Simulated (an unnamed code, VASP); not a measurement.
# PtSe2: VASP beside the unnamed code, part 2 of 2

One calculation is typed for both programs; each brings its own data sets. How far apart do they land? The cell is taken from a series of runs on this material, whose earlier steps may have relaxed, scaled, displaced or heated it; both programs get it as it stands.

VASP 6.6.1 and the unnamed code.

So far: Set-up; the unnamed code: zone-centre phonons, PBE.

**3. VASP: zone-centre phonons, PBE**

Level of this step: PBE; plane waves and PAW (Pt, Se) (VASP).

The same cell, functional, mesh and smearing now go to VASP, with its own data sets.

Lines of VASP's logs that name or quote its potential files are left out.

The input, INCAR:

```
SYSTEM = PtSe2
PREC = Accurate
ENCUT = 500
EDIFF = 1E-08
NELM = 120
ISMEAR = 1
SIGMA = 0.2
LREAL = .FALSE.
ALGO = Normal
GGA = PE
NBANDS = 17
LASPH = .TRUE.
LORBIT = 11
LWAVE = .FALSE.
LCHARG = .FALSE.
ISIF = 2
IBRION = 8
GGA_COMPAT = .FALSE.
NELMDL = -8
KPAR = 2
```

The input, POSCAR:

```
PtSe2
1.0
    3.7447218442      0.0000000000      0.0000000000
   -1.8723609221      3.2430242472      0.0000000000
    0.0000000000      0.0000000000     30.4600000000
Pt Se
1 2
Direct
    0.3333333333      0.6666666667      0.3282994091
    0.6666666666      0.3333333334      0.3744921888
    0.6666666666      0.3333333334      0.2821066294
```

The input, KPOINTS:

```
Automatic mesh
0
Gamma
15 15 1
0 0 0
```

Potentials, in the order of the species: Pt and Se (PBE family, release 64).

Started as:

```bash
$ mpirun -np 2 vasp_std
```

Numbers of over 12 decimals in the logs are rounded to 6 here.

What it wrote:

```text
[banner, memory and clock lines left out]
running    2 mpi-ranks, on    1 nodes
 distrk:  each k-point on    1 cores,    2 groups
 distr:  one band on    1 cores,    1 groups

 POSCAR found type information on POSCAR PtSe
 POSCAR found :  2 types and       3 ions
 LDA part: xc-table for (Slater+PW92), standard interpolation
 POSCAR, INCAR and KPOINTS ok, starting setup
 FFT: planning ... GRIDC
 FFT: planning ... GRID_SOFT
 FFT: planning ... GRID
 WAVECAR not read
 entering main loop
       N       E                     dE             d eps       ncg     rms          rms(c)
DAV:   1     0.170590830638E+03    0.17059E+03   -0.65424E+03   918   0.871E+02
DAV:   2     0.721787866286E+01   -0.16337E+03   -0.15643E+03  1548   0.151E+02
DAV:   3    -0.130655967717E+02   -0.20283E+02   -0.20118E+02  1181   0.684E+01
DAV:   4    -0.134126434212E+02   -0.34705E+00   -0.34603E+00  1131   0.106E+01
DAV:   5    -0.134188440614E+02   -0.62006E-02   -0.61986E-02  1321   0.137E+00
DAV:   6    -0.134190001568E+02   -0.15610E-03   -0.15609E-03  1212   0.200E-01
DAV:   7    -0.134190063102E+02   -0.61534E-05   -0.61535E-05  1428   0.323E-02
DAV:   8    -0.134190064034E+02   -0.93261E-07   -0.93094E-07  1261   0.315E-03    0.118E+01
DAV:   9    -0.131377211366E+02    0.28129E+00   -0.46843E+00  1214   0.153E+01    0.812E+00
DAV:  10    -0.130166998388E+02    0.12102E+00   -0.19449E+00  1141   0.124E+01    0.347E+00
DAV:  11    -0.129027677141E+02    0.11393E+00   -0.37013E-01  1097   0.486E+00    0.368E-01
DAV:  12    -0.129023592828E+02    0.40843E-03   -0.23286E-02  1153   0.102E+00    0.204E-01
DAV:  13    -0.129022486622E+02    0.11062E-03   -0.99251E-04  1215   0.212E-01    0.962E-02
DAV:  14    -0.129021982907E+02    0.50371E-04   -0.10086E-04  1207   0.602E-02    0.323E-02
[...]
DAV:  23    -0.129023199175E+02   -0.14780E-05   -0.20283E-08   951   0.483E-04    0.243E-04
DAV:  24    -0.129023206439E+02   -0.72648E-06   -0.19271E-08   934   0.318E-04    0.204E-04
DAV:  25    -0.129023209220E+02   -0.27803E-06   -0.22464E-09   964   0.193E-04    0.497E-05
DAV:  26    -0.129023211537E+02   -0.23177E-06   -0.13643E-09   953   0.140E-04    0.563E-05
DAV:  27    -0.129023212729E+02   -0.11920E-06   -0.24976E-10   941   0.123E-04    0.169E-05
DAV:  28    -0.129023212989E+02   -0.25984E-07    0.84518E-10   959   0.389E-05    0.163E-05
DAV:  29    -0.129023213171E+02   -0.18183E-07    0.81298E-10   764   0.274E-05    0.107E-05
DAV:  30    -0.129023213207E+02   -0.36439E-08    0.90414E-10   902   0.218E-05
   1 F= -.12902321E+02 E0= -.12900237E+02  d E =-.625230E-02
 Linear response reoptimize wavefunctions to high precision
DAV:   1    -0.129023213220E+02   -0.12553E-08    0.92965E-10   825   0.839E-06
DAV:   2    -0.129023213220E+02   -0.81855E-11    0.92986E-10   877   0.179E-06
 Linear response DOF=           4
 Linear response progress:
  Degree of freedom:   1/  4
       N       E                     dE             d eps       ncg     rms          rms(c)
RMM:   1    -0.258451263038E+00   -0.25845E+00   -0.27664E-01  7037   0.325E+00
RMM:   2    -0.253515388822E+00    0.49359E-02   -0.70890E-03  5974   0.484E-01    0.182E-01
RMM:   3    -0.253587938751E+00   -0.72550E-04   -0.32686E-04  5820   0.106E-01    0.111E-01
RMM:   4    -0.254214052394E+00   -0.62611E-03   -0.48869E-04  6188   0.121E-01    0.213E-02
RMM:   5    -0.254169811820E+00    0.44241E-04   -0.24402E-05  6190   0.316E-02    0.852E-03
RMM:   6    -0.254159078750E+00    0.10733E-04   -0.44953E-06  6463   0.119E-02    0.163E-03
RMM:   7    -0.254147453158E+00    0.11626E-04   -0.22090E-06  6531   0.528E-03    0.947E-04
RMM:   8    -0.254140432367E+00    0.70208E-05   -0.38222E-06  6478   0.148E-03    0.205E-04
RMM:   9    -0.254139390839E+00    0.10415E-05   -0.12873E-06  6970   0.385E-04    0.105E-04
RMM:  10    -0.254138539027E+00    0.85181E-06   -0.13328E-07  6609   0.200E-04    0.267E-05
RMM:  11    -0.254138778805E+00   -0.23978E-06   -0.11741E-07  7250   0.728E-05    0.187E-05
RMM:  12    -0.254139036036E+00   -0.25723E-06    0.82127E-08  6828   0.356E-05    0.304E-06
RMM:  13    -0.254139110475E+00   -0.74438E-07    0.18588E-08  7042   0.149E-05    0.228E-06
RMM:  14    -0.254139082048E+00    0.28426E-07    0.16379E-08  6590   0.933E-06    0.309E-07
RMM:  15    -0.254139088327E+00   -0.62784E-08    0.84786E-09  5106   0.726E-06    0.143E-07
 first order change of Fermi-energy   0.14475E-03
 force on displaced ion       1 direction 1 :  -2.622  -0.008   0.000
 Linear response progress:
  Degree of freedom:   2/  4
       N       E                     dE             d eps       ncg     rms          rms(c)
RMM:   1    -0.288602777089E+00   -0.28860E+00   -0.25710E-01  1716   0.317E+00
RMM:   2    -0.283337472122E+00    0.52653E-02   -0.70260E-03  1459   0.526E-01    0.234E-01
RMM:   3    -0.283488222483E+00   -0.15075E-03   -0.15303E-03  1628   0.163E-01    0.148E-01
RMM:   4    -0.283166303101E+00    0.32192E-03   -0.67695E-04  1601   0.101E-01    0.104E-01
RMM:   5    -0.283525470103E+00   -0.35917E-03   -0.18735E-04  1586   0.741E-02    0.812E-03
RMM:   6    -0.283529699189E+00   -0.42291E-05   -0.57041E-06  1596   0.134E-02    0.420E-03
RMM:   7    -0.283524654303E+00    0.50449E-05   -0.17644E-06  1568   0.671E-03    0.107E-03
RMM:   8    -0.283520163355E+00    0.44909E-05   -0.12372E-07  1588   0.210E-03    0.594E-04
RMM:   9    -0.283517823193E+00    0.23402E-05   -0.88571E-08  1629   0.944E-04    0.166E-04
RMM:  10    -0.283518961350E+00   -0.11382E-05   -0.66965E-08  1654   0.284E-04    0.121E-04
RMM:  11    -0.283520047681E+00   -0.10863E-05   -0.35079E-07  1634   0.443E-04    0.624E-05
RMM:  12    -0.283519747154E+00    0.30053E-06   -0.11173E-06  1685   0.943E-05    0.406E-05
RMM:  13    -0.283519204444E+00    0.54271E-06    0.41090E-08  1667   0.141E-04    0.227E-05
RMM:  14    -0.283519248523E+00   -0.44079E-07    0.32255E-07  1725   0.856E-05    0.133E-05
RMM:  15    -0.283519308393E+00   -0.59870E-07    0.31364E-08  1694   0.477E-05    0.376E-06
RMM:  16    -0.283519330359E+00   -0.21966E-07    0.28216E-08  1670   0.252E-05    0.324E-06
RMM:  17    -0.283519356457E+00   -0.26098E-07    0.66869E-08  1632   0.218E-05    0.218E-06
RMM:  18    -0.283519350779E+00    0.56773E-08    0.10874E-08  1565   0.150E-05    0.145E-06
 first order change of Fermi-energy   0.26309E-03
 force on displaced ion       1 direction 3 :   0.000  -0.000  -4.589
 Linear response progress:
  Degree of freedom:   3/  4
       N       E                     dE             d eps       ncg     rms          rms(c)
RMM:   1    -0.756916508398E-01   -0.75692E-01    0.53488E-02  9338   0.149E+00
RMM:   2    -0.746118862315E-01    0.10798E-02   -0.24957E-03  5964   0.250E-01    0.967E-02
RMM:   3    -0.745436129520E-01    0.68273E-04   -0.12416E-04  6288   0.570E-02    0.554E-02
RMM:   4    -0.745420582198E-01    0.15547E-05   -0.36193E-05  6659   0.359E-02    0.850E-03
RMM:   5    -0.745558307402E-01   -0.13773E-04   -0.13746E-06  6918   0.805E-03    0.306E-03
RMM:   6    -0.745569472318E-01   -0.11165E-05    0.10929E-07  6879   0.292E-03    0.133E-03
RMM:   7    -0.745572438637E-01   -0.29663E-06    0.35265E-07  6859   0.142E-03    0.415E-04
RMM:   8    -0.745567382995E-01    0.50556E-06    0.75431E-07  6957   0.524E-04    0.927E-05
RMM:   9    -0.745567854983E-01   -0.47199E-07    0.25128E-07  7070   0.133E-04    0.416E-05
RMM:  10    -0.745568524875E-01   -0.66989E-07    0.55917E-08  6946   0.569E-05    0.209E-05
RMM:  11    -0.745568977494E-01   -0.45262E-07    0.41935E-08  6872   0.371E-05    0.518E-06
RMM:  12    -0.745569022729E-01   -0.45235E-08    0.19410E-08  6963   0.161E-05    0.201E-06
 first order change of Fermi-energy  -0.34485E-04
 force on displaced ion       2 direction 1 :  -2.139  -0.004   0.008
 Linear response progress:
  Degree of freedom:   4/  4
       N       E                     dE             d eps       ncg     rms          rms(c)
RMM:   1    -0.113702956836E+00   -0.11370E+00    0.49107E-02  2001   0.143E+00
RMM:   2    -0.112895216666E+00    0.80774E-03   -0.20779E-03  1507   0.246E-01    0.218E-01
RMM:   3    -0.112705990696E+00    0.18923E-03   -0.51143E-04  1638   0.112E-01    0.114E-01
RMM:   4    -0.112677404671E+00    0.28586E-04   -0.58710E-04  1674   0.995E-02    0.959E-02
RMM:   5    -0.112489134712E+00    0.18827E-03   -0.12914E-04  1624   0.483E-02    0.152E-02
RMM:   6    -0.112492220298E+00   -0.30856E-05   -0.67541E-06  1609   0.147E-02    0.591E-03
RMM:   7    -0.112496125835E+00   -0.39055E-05   -0.16696E-06  1614   0.759E-03    0.160E-03
RMM:   8    -0.112493563940E+00    0.25619E-05   -0.11202E-07  1616   0.130E-03    0.643E-04
RMM:   9    -0.112491423368E+00    0.21406E-05   -0.47712E-08  1650   0.746E-04    0.104E-04
RMM:  10    -0.112491414318E+00    0.90503E-08   -0.18094E-08  1659   0.185E-04    0.519E-05
 first order change of Fermi-energy  -0.12168E+01
 force on displaced ion       2 direction 3 :   0.000  -0.000  -6.243
 Linear response finished
```

From OUTCAR (step 3):

```text
ion  position               nearest neighbor table
   1  0.333  0.667  0.328-   2 2.58   3 2.58   2 2.58   3 2.58   2 2.58   3 2.58
   2  0.667  0.333  0.374-   1 2.58   1 2.58   1 2.58
   3  0.667  0.333  0.282-   1 2.58   1 2.58   1 2.58

  LATTYP: Found a hexagonal cell.
 ALAT       =     3.7447218442
 C/A-ratio  =     8.1341155010

 Subroutine GETGRP returns: Found 12 space group operations
 (whereof  6 operations were pure point group operations)

The static configuration has the point symmetry C_3v.
 The point group associated with its full space group is D_3h.

 Found     27 irreducible k-points:

   k-points           NKPTS =     27   k-points in BZ     NKDIM =     27   number of bands    NBANDS=     17

   dimension x,y,z NGX =    28 NGY =   28 NGZ =  224
   dimension x,y,z NGXF=    56 NGYF=   56 NGZF=  448

   ENCUT  =  500.0 eV  36.75 Ry    6.06 a.u.   6.83  6.83 55.54*2*pi/ulx,y,z

   NELECT =      22.0000    total number of electrons

 k-points in reciprocal lattice and weights: Automatic mesh
   0.00000000  0.00000000  0.00000000       0.004
   0.06666667  0.00000000  0.00000000       0.027
   0.13333333  0.00000000  0.00000000       0.027
   0.20000000  0.00000000  0.00000000       0.027
   0.26666667  0.00000000  0.00000000       0.027
   0.33333333  0.00000000  0.00000000       0.027
   0.40000000 -0.00000000  0.00000000       0.027
   0.46666667  0.00000000  0.00000000       0.027
   0.06666667  0.06666667  0.00000000       0.027
[...]
0.33333333  0.26666667  0.00000000       0.053
   0.33333333  0.33333333  0.00000000       0.009

 average (electrostatic) potential at core
       1 -77.2770       2 -62.1959       3 -62.1959

  Total       -1.0291692     -1.0291692     -0.0118512      0.0000000      0.0000000      0.0000000
  in kB       -4.4575651     -4.4575651     -0.0513301      0.0000000      0.0000000      0.0000000
  external PRESSURE =      -2.9888201 kB  Pullay stress =       0.0000000 kB

  energy-cutoff  :      500.00
  volume of cell :      369.91
      direct lattice vectors                 reciprocal lattice vectors
     3.744721844  0.000000000  0.000000000     0.267042531  0.154177077  0.000000000
    -1.872360922  3.243024247  0.000000000     0.000000000  0.308354155  0.000000000
     0.000000000  0.000000000 30.460000000     0.000000000  0.000000000  0.032829941

 POSITION                                       TOTAL-FORCE (eV/Angst)
 -----------------------------------------------------------------------------------
     -0.00000      2.16202     10.00000        -0.000000      0.000000     -0.000000
      1.87236      1.08101     11.40703         0.000000      0.000000      0.000658
      1.87236      1.08101      8.59297        -0.000000     -0.000000     -0.000658
 -----------------------------------------------------------------------------------
    total drift:                                0.000001     -0.000000     -0.000000

 Eigenvectors and eigenvalues of the dynamical matrix
 ----------------------------------------------------

   1 f  =    5.613828 THz    35.272721 2PiTHz  187.257143 cm-1    23.216916 meV
             X         Y         Z           dx          dy          dz
     -0.000000  2.162016 10.000000     0.000000   -0.000000    0.000000
      1.872361  1.081008 11.407032     0.000000   -0.000000   -0.707107
      1.872361  1.081008  8.592968    -0.000000    0.000000    0.707107

   2 f  =    3.589244 THz    22.551886 2PiTHz  119.724297 cm-1    14.843914 meV
             X         Y         Z           dx          dy          dz
     -0.000000  2.162016 10.000000     0.000000   -0.000000    0.668034
      1.872361  1.081008 11.407032     0.000000   -0.000000   -0.526180
      1.872361  1.081008  8.592968    -0.000000    0.000000   -0.526180

   3 f  =    3.032902 THz    19.056288 2PiTHz  101.166737 cm-1    12.543071 meV
             X         Y         Z           dx          dy          dz
     -0.000000  2.162016 10.000000    -0.000000    0.000000   -0.000000
      1.872361  1.081008 11.407032    -0.000000   -0.707107   -0.000000
      1.872361  1.081008  8.592968     0.000000    0.707107   -0.000000

   4 f  =    3.032902 THz    19.056288 2PiTHz  101.166737 cm-1    12.543071 meV
             X         Y         Z           dx          dy          dz
     -0.000000  2.162016 10.000000     0.000000   -0.000000    0.000000
      1.872361  1.081008 11.407032    -0.707107    0.000000   -0.000000
      1.872361  1.081008  8.592968     0.707107   -0.000000   -0.000000

   5 f  =    2.706681 THz    17.006579 2PiTHz   90.285162 cm-1    11.193928 meV
             X         Y         Z           dx          dy          dz
     -0.000000  2.162016 10.000000     0.000016    0.669570    0.000000
      1.872361  1.081008 11.407032    -0.000012   -0.525203    0.000000
      1.872361  1.081008  8.592968    -0.000012   -0.525203    0.000000

   6 f  =    2.706681 THz    17.006579 2PiTHz   90.285162 cm-1    11.193928 meV
             X         Y         Z           dx          dy          dz
     -0.000000  2.162016 10.000000    -0.669570    0.000016    0.000000
      1.872361  1.081008 11.407032     0.525203   -0.000012   -0.000000
      1.872361  1.081008  8.592968     0.525203   -0.000012   -0.000000

   7 f/i=    0.002608 THz     0.016387 2PiTHz    0.086996 cm-1     0.010786 meV
             X         Y         Z           dx          dy          dz
     -0.000000  2.162016 10.000000    -0.723866   -0.166415    0.000000
      1.872361  1.081008 11.407032    -0.461421   -0.106080    0.000000
      1.872361  1.081008  8.592968    -0.461421   -0.106080    0.000000

   8 f/i=    0.002608 THz     0.016387 2PiTHz    0.086996 cm-1     0.010786 meV
             X         Y         Z           dx          dy          dz
     -0.000000  2.162016 10.000000    -0.166415    0.723866   -0.000000
      1.872361  1.081008 11.407032    -0.106080    0.461421   -0.000000
      1.872361  1.081008  8.592968    -0.106080    0.461421   -0.000000

   9 f/i=    0.003957 THz     0.024862 2PiTHz    0.131990 cm-1     0.016365 meV
             X         Y         Z           dx          dy          dz
     -0.000000  2.162016 10.000000     0.000000    0.000000    0.744131
      1.872361  1.081008 11.407032     0.000000    0.000000    0.472371
      1.872361  1.081008  8.592968     0.000000    0.000000    0.472371

 ELASTIC MODULI CONTR FROM IONIC RELAXATION (kBar)
 Direction    XX          YY          ZZ          XY          YZ          ZX
 --------------------------------------------------------------------------------
 XX        -165.4512    -74.1697   -144.5507     -0.0000      0.0000      0.0000
 YY         -74.1697   -165.4512   -144.5507      0.0000     -0.0000      0.0000
 ZZ        -144.5507   -144.5507   -174.3997     -0.0000     -0.0000      0.0000
 XY          -0.0000      0.0000     -0.0000    -45.6407      0.0000     -0.0000
 YZ           0.0000     -0.0000     -0.0000      0.0000    -49.9442     -0.0000
 ZX           0.0000      0.0000      0.0000      0.0000     -0.0000    -46.9475
 --------------------------------------------------------------------------------
```

**4. Differences**

Known differences besides the potentials themselves: the unnamed code cuts the interaction across the vacuum, VASP repeats the sheet without a dipole correction; the data sets hold 50 valence electrons in the unnamed code (on its PAW soft_1 files) and 22 in VASP; the cutoff is 420 eV in the unnamed code and 500 eV in VASP. Total energies have different zeros and are not compared.

The two programs side by side:

| quantity | unnamed code | VASP | difference |
| --- | --- | --- | --- |
| optical mode 1 to 2 (cm⁻¹) | 88.9 | 90.3 | -1.57 % |
| optical mode 3 to 4 (cm⁻¹) | 98.5 | 101.2 | -2.61 % |
| optical mode 5 (cm⁻¹) | 113.2 | 119.7 | -5.43 % |
| optical mode 6 (cm⁻¹) | 186.6 | 187.3 | -0.35 % |

Modes are paired by rising frequency, not by their patterns, so a pair may set unlike modes beside each other; they are those without the splitting of longitudinal modes. Where the cell holds vacuum, a pressure given here is an average over it and none of the material.

**5. What came out**

```yaml
r_m_s_difference_of_the_optical_zone_centre_modes_each_program_s_sorted_by_frequency_zone_centre_phonons_pbe: 3.2 cm⁻¹
difference_in_optical_mode_5_zone_centre_phonons_pbe: -5.4 %
```

**Reading.** The r.m.s. difference of the optical zone-centre modes, each program's sorted by frequency is 3.2 cm⁻¹ (zone-centre phonons, PBE). The data sets hold unlike numbers of valence electrons (50 in the unnamed code and 22 in VASP), so part of the differences may come from the potentials. Among the rows given in per cent, the largest difference of the zone-centre phonons, PBE pair is in optical mode 5, -5.4 %. Such differences can come from data sets, numerical settings and the points named under the comparisons, not from the functional's error against experiment.

[Lines on the potential files, build, host, timing and source positions are cut from VASP's logs without a mark.]

[Logs are printed without paths, hosts, clocks, repeated set-up lines and the standing remarks that a program may print on its own settings, such as how far it seeks lower states.]

[Hosts, paths, dates, database ids (printed as entryN), source tags and the programs' standing remarks are cut or masked in the printed files.]

[VASP runs that did not converge can be left out without a line of their own.]
